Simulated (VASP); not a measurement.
# SnGeTe3 (R3m) in VASP: relaxation of cell and atoms with PBE

Aim: the relaxation of cell and atoms of SnGeTe3 with PBE.

Everything below comes from runs of VASP 6.6.1. Logs are shortened: lines on timing, memory, paths and dates and some standing lists are left out, and cuts for length are marked.

## 1. Starting point

The structure is trigonal, space group R3m (No. 160). The conventional cell has a = 4.296 Å, b = 4.296 Å, c = 28.377 Å, α = 90.00°, β = 90.00°, γ = 120.00°. Sn (site symmetry 3m) has 6 Te at 3.00 to 3.07 Å as nearest neighbours. Ge (site symmetry 3m) is surrounded by 6 Te at 2.86 to 3.16 Å. Around Te (site symmetry 3m) lie 3 Sn at 3.00 Å. Te (site symmetry 3m) is surrounded by 3 Ge at 2.86 Å. Te (site symmetry 3m) is surrounded by 3 Sn at 3.07 Å and 3 Ge at 3.16 Å.

The cell was built by a generator and needn't be a form met in nature.

## 2. Relaxation of cell and atoms, PBE

Contents of INCAR:

```
PREC = Accurate ; ENCUT = 520
EDIFF = 1E-6 ; ISMEAR = 0
SIGMA = 0.1 ; LREAL = F
LASPH = T ; NELM = 120
ALGO = Normal ; ISIF = 3
LWAVE = F ; LCHARG = F
GGA = PE ; IBRION = 2
NSW = 90 ; EDIFFG = -0.01
KPAR = 4
```

Contents of KPOINTS:

```
Automatic mesh
0
Gamma
  8 8 8
```

Contents of POSCAR:

```
SnGeTe3
1.0
    2.1481201300      1.2402177400      9.4590000100
   -2.1481201300      1.2402177400      9.4590000100
    0.0000000000     -2.4804354800      9.4590000100
Sn Ge Te
1 1 3
Direct
    0.6025473000      0.6025473000      0.6025473000
    0.4019270800      0.4019270800      0.4019270800
    0.2095529700      0.2095529700      0.2095529700
    0.7857590500      0.7857590500      0.7857590500
    0.9998761200      0.9998761200      0.9998761200
```

Potentials or basis: VASP PAW PBE potentials, release 64 (Sn_d, Ge_d, Te).

Run with:

```
cat potpaw_PBE.64/Sn_d/POTCAR potpaw_PBE.64/Ge_d/POTCAR potpaw_PBE.64/Te/POTCAR > POTCAR
mpirun -np 4 vasp_std > vasp.out
```

OUTCAR:

```text
PREC = Accurate
   ENCUT = 520
   EDIFF = 1E-6
   ISMEAR = 0
   LREAL = F
   LASPH = T
   NELM = 120
   ISIF = 3
   GGA = PE
   IBRION = 2
   NSW = 90
   EDIFFG = -0.01

 ion  position               nearest neighbor table
   1  0.603  0.603  0.603-   3 3.00   3 3.00   3 3.00   5 3.07   5 3.07   5 3.07
   2  0.402  0.402  0.402-   4 2.86   4 2.86   4 2.86   5 3.16   5 3.16   5 3.16
   3  0.210  0.210  0.210-   1 3.00   1 3.00   1 3.00   4 3.57   4 3.57   4 3.57
   4  0.786  0.786  0.786-   2 2.86   2 2.86   2 2.86   3 3.57   3 3.57   3 3.57
   5  1.000  1.000  1.000-   1 3.07   1 3.07   1 3.07   2 3.16   2 3.16   2 3.16

  LATTYP: Found a trigonal (rhomboedric) cell.
 ALAT       =     9.7788159470
 COS(alpha) =     0.9034894960

  Lattice vectors:

 A1 = (   2.1481201300,   1.2402177400,   9.4590000100)
 A2 = (  -2.1481201300,   1.2402177400,   9.4590000100)
 A3 = (   0.0000000000,  -2.4804354800,   9.4590000100)

Analysis of symmetry for initial positions (statically):
=====================================================================
 Subroutine PRICEL returns:
 Original cell was already a primitive cell.

 Routine SETGRP: Setting up the symmetry group for a
 trigonal (rhombohedral) supercell.

 Subroutine GETGRP returns: Found  6 space group operations
 (whereof  6 operations were pure point group operations)
 out of a pool of 12 trial point group operations.

The static configuration has the point symmetry C_3v.

Analysis of symmetry for dynamics (positions and initial velocities):
=====================================================================
 Subroutine PRICEL returns:
 Original cell was already a primitive cell.

 Routine SETGRP: Setting up the symmetry group for a
 trigonal (rhombohedral) supercell.

 Subroutine GETGRP returns: Found  6 space group operations
 (whereof  6 operations were pure point group operations)
 out of a pool of 12 trial point group operations.

The dynamic configuration has the point symmetry C_3v.

 Subroutine INISYM returns: Found  6 space group operations
 (whereof  6 operations are pure point group operations),
 and found     1 'primitive' translations

----------------------------------------------------------------------------------------

                                     Primitive cell

[... 118 lines left out ...]
  Fermi-wavevector in a.u.,A,eV,Ry     =   1.101057  2.080696 16.494702  1.212326
  Thomas-Fermi vector in A             =   2.237478
   LORBIT       =      0    0 simple, 1 ext, 2 COOP (PROOUT), +10 PAW based schemes
   GGA     = PE    functional components
   LHFCALC =     F    Hartree Fock is set to
   AEXX    =    0.0000 exact exchange contribution
   IVDW    =     0    specifies the selected vdW correction
   LEPSILON=     F    determine dielectric tensor
   LRPA    =     F    only Hartree local field effects (RPA)
 conjugate gradient relaxation of ions
 non-spin polarized calculation
 Gauss-broadening in eV      SIGMA  =   0.10
  energy-cutoff  :      520.00
  volume of cell :      151.20
 maximum number of plane-waves:      4092
 NGX is ok and might be reduce to    80
   NGX = 37   NGY = 37   NGZ = 37

--------------------------------------- Ionic step        1  -------------------------------------------

 number of electron      45.9999996 magnetization

 Free energy of the ion-electron system (eV)
  ---------------------------------------------------
  ext. energy  EPLUGINS =         0.00000000
  ---------------------------------------------------
  free energy    TOTEN  =       -18.29080708 eV

  energy without entropy =      -18.27823532  energy(sigma->0) =      -18.28452120

------------------------ aborting loop because EDIFF is reached ----------------------------------------

  FORCE on cell =-STRESS in cart. coord.  units (eV):
  Direction    XX          YY          ZZ          XY          YZ          ZX
  --------------------------------------------------------------------------------------
  -------------------------------------------------------------------------------------
  Total       -0.2835282     -0.2835282      0.7615078      0.0000000     -0.0000000      0.0000000
  in kB       -3.0043733     -3.0043734      8.0692273      0.0000000     -0.0000000      0.0000000
  external PRESSURE =       0.6868269 kB  Pullay stress =       0.0000000 kB
[... 98 lines left out ...]
  FREE ENERGIE OF THE ION-ELECTRON SYSTEM (eV)
  ---------------------------------------------------
  free  energy   TOTEN  =       -18.3090149316 eV

  energy  without entropy=      -18.2958870192  energy(sigma->0) =      -18.30245098

[... ionic steps 4 to 28 ...]

--------------------------------------- Ionic step       29  -------------------------------------------

 number of electron      45.9999997 magnetization

------------------------ aborting loop because EDIFF is reached ----------------------------------------
[... 73 lines left out ...]
--------------------------------------- Ionic step       31  -------------------------------------------

 number of electron      45.9999997 magnetization

 Free energy of the ion-electron system (eV)
  ---------------------------------------------------
  ext. energy  EPLUGINS =         0.00000000
  ---------------------------------------------------
  free energy    TOTEN  =       -18.33874574 eV

  energy without entropy =      -18.32700721  energy(sigma->0) =      -18.33287647

 E-fermi :   5.6123     XC(G=0):  -9.3125

 val. band max:        5.6086602043   @ k =   0.1250   0.0000   0.0000
 cond. band min:       5.6204479928   @ k =   0.2500   0.1250   0.1250
 fundamental gap:      0.0117877885
 Fermi energy:         5.6122972975

 k-point     1 :       0.0000    0.0000    0.0000
  band No.  band energies     occupation
      1     -19.0415      2.00000
      2     -19.0415      2.00000
      3     -19.0369      2.00000
      4     -19.0325      2.00000
      5     -19.0325      2.00000
      6     -16.0048      2.00000
[... 709 lines left out ...]
     26       8.1559      0.00000
     27       8.2753      0.00000

 [... further k-points ...]

------------------------ aborting loop because EDIFF is reached ----------------------------------------

  FORCE on cell =-STRESS in cart. coord.  units (eV):
  Direction    XX          YY          ZZ          XY          YZ          ZX
  --------------------------------------------------------------------------------------
  -------------------------------------------------------------------------------------
  Total        0.0484512      0.0484512      0.0336717     -0.0000000      0.0000000      0.0000000
  in kB        0.4989754      0.4989754      0.3467687     -0.0000000      0.0000000      0.0000000
  external PRESSURE =       0.4482398 kB  Pullay stress =       0.0000000 kB
[... 20 lines left out ...]
  FREE ENERGIE OF THE ION-ELECTRON SYSTEM (eV)
  ---------------------------------------------------
  free  energy   TOTEN  =       -18.3387457413 eV

  energy  without entropy=      -18.3270072053  energy(sigma->0) =      -18.33287647

 reached required accuracy - stopping structural energy minimisation
```

OSZICAR:

```text
N       E                     dE             d eps       ncg     rms          rms(c)
DAV:   1     0.388238361426E+03    0.38824E+03   -0.21174E+04  3985   0.244E+03
DAV:   2     0.441012147530E+02   -0.34414E+03   -0.33614E+03  3630   0.617E+02
DAV:   3    -0.151239169583E+02   -0.59225E+02   -0.57765E+02  4515   0.178E+02
[... 254 lines left out ...]
DAV:   1    -0.183389510402E+02   -0.24952E-03   -0.11167E-02  5229   0.973E-01    0.932E-02
DAV:   2    -0.183387973248E+02    0.15372E-03   -0.44732E-04  4391   0.246E-01    0.441E-02
DAV:   3    -0.183387501405E+02    0.47184E-04   -0.90049E-05  4312   0.106E-01    0.157E-02
DAV:   4    -0.183387458188E+02    0.43217E-05   -0.10472E-05  4645   0.247E-02    0.858E-03
DAV:   5    -0.183387457413E+02    0.77537E-07   -0.62010E-07  1908   0.747E-03
  31 F= -.18338746E+02 E0= -.18332876E+02  d E =-.444782E-04
```

Wall time 57 min (4 MPI ranks of Intel Xeon 6975P-C (Granite Rapids), shared host); peak memory 1.3 GiB.

Results:

| Property | Result |
| --- | --- |
| Free energy | -18.3387 eV |
| Relaxed volume | 31.11 Å³/atom |
| Relaxed cell | a = 10.595 Å, b = 10.595 Å, c = 10.595 Å, α = 22.72°, β = 22.72°, γ = 22.72° |
| Space group after relaxing (to 0.05 Å) | R3m (No. 160) |
| Energy gained by relaxing | 9.6 meV/atom |
| Ionic steps | 31 |
| Pressure after relaxing | 0.0 GPa |
| Largest force after relaxing | 0.007 eV/Å |
| Band gap on the k mesh | none (metal or under the smearing width) |

Forces in eV/Å, atoms in the order of the input:
```
Sn   0.000  0.000  0.002
Ge   0.000  0.000  0.000
Te   0.000  0.000  0.007
Te   0.000  0.000 -0.002
Te   0.000  0.000 -0.007
```

The path:
| step | energy change (eV) | largest force (eV/Å) | pressure (GPa) | volume (Å³) |
| --- | --- | --- | --- | --- |
| 1 | 0.0000 | 0.1694 | 0.07 | 151.20 |
| 2 | -0.0081 | 0.1075 | -0.05 | 151.48 |
| 3 | -0.0182 | 0.1352 | -0.46 | 152.26 |
| 4 | -0.0224 | 0.1038 | 0.06 | 150.55 |
| 5 | -0.0225 | 0.1017 | 0.14 | 150.42 |
| 6 | -0.0225 | 0.1027 | 0.08 | 150.47 |
| 7 | -0.0240 | 0.0985 | 0.08 | 150.62 |
| 8 | -0.0282 | 0.0872 | 0.11 | 151.08 |
| 9 | -0.0339 | 0.1453 | 0.17 | 151.98 |
| 10 | -0.0319 | 0.3881 | 0.44 | 153.74 |
| 11 | -0.0354 | 0.2380 | 0.24 | 152.67 |
| 12 | -0.0366 | 0.2273 | 0.20 | 152.97 |
| 13 | -0.0394 | 0.1940 | 0.02 | 153.89 |
| 14 | -0.0418 | 0.1265 | -0.29 | 155.73 |
| 15 | -0.0435 | 0.1033 | -0.15 | 155.52 |
| 16 | -0.0444 | 0.0841 | -0.06 | 155.35 |
| 17 | -0.0448 | 0.0914 | 0.11 | 155.01 |
| 18 | -0.0449 | 0.0762 | 0.01 | 155.13 |
| 19 | -0.0449 | 0.0795 | 0.05 | 155.11 |
| 20 | -0.0453 | 0.0726 | 0.01 | 155.23 |
| 21 | -0.0459 | 0.0741 | -0.07 | 155.60 |
| 22 | -0.0459 | 0.0918 | -0.14 | 155.76 |
| 23 | -0.0462 | 0.0867 | -0.08 | 155.69 |
| 24 | -0.0468 | 0.0712 | 0.01 | 155.47 |
| 25 | -0.0470 | 0.0763 | 0.22 | 155.03 |
| 26 | -0.0471 | 0.0638 | 0.08 | 155.23 |
| 27 | -0.0475 | 0.0449 | 0.04 | 155.37 |
| 28 | -0.0479 | 0.0177 | -0.03 | 155.67 |
| 29 | -0.0479 | 0.0141 | -0.05 | 155.71 |
| 30 | -0.0479 | 0.0154 | -0.04 | 155.70 |
| 31 | -0.0479 | 0.0074 | 0.04 | 155.57 |

Final structure:
```
CELL_PARAMETERS angstrom
2.08639 1.20458 10.31701
-2.08639 1.20458 10.31701
0.00000 -2.40916 10.31701
ATOMIC_POSITIONS crystal
Sn 0.60510 0.60510 0.60510
Ge 0.39905 0.39905 0.39905
Te 0.21541 0.21541 0.21541
Te 0.78063 0.78063 0.78063
Te 0.99947 0.99947 0.99947
```
